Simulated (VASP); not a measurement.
Input:

```
PtS2
1.0
    1.79975    -3.07094     0.00000
    1.79975     3.07094     0.00000
    0.00000     0.00000     5.13819
Pt S
1 2
Direct
  0.00000   0.00000   0.00000
  0.33333   0.66667   0.23000
  0.68063   0.34730   0.77000
```

Computed with PBE GGA, VASP's PBE PAW potentials (set 64) (plane waves; VASP). Settings: 400 eV cut-off, 7×7×4 Γ-centred mesh, Gaussian smearing of 0.050 eV, potentials Pt S.

**Question.** Give the force on each atom (eV/Å).

**Answer.** 
```tsv
atom	Fx	Fy	Fz
Pt1	0.428	0.021	0.025
S2	0.059	-0.101	0.473
S3	-0.487	0.080	-0.498
```

**Question.** Give the stress tensor in GPa (positive for a compressed cell).

**Answer.** 
```
 3.27   0.91   1.71
 0.91   5.90  -0.71
 1.71  -0.71   4.92
```
The pressure is its mean diagonal, 4.70 GPa.

The compound is PtS2 in the 1T layered structure. The cell was not relaxed at this level, atoms are displaced from their ideal sites.
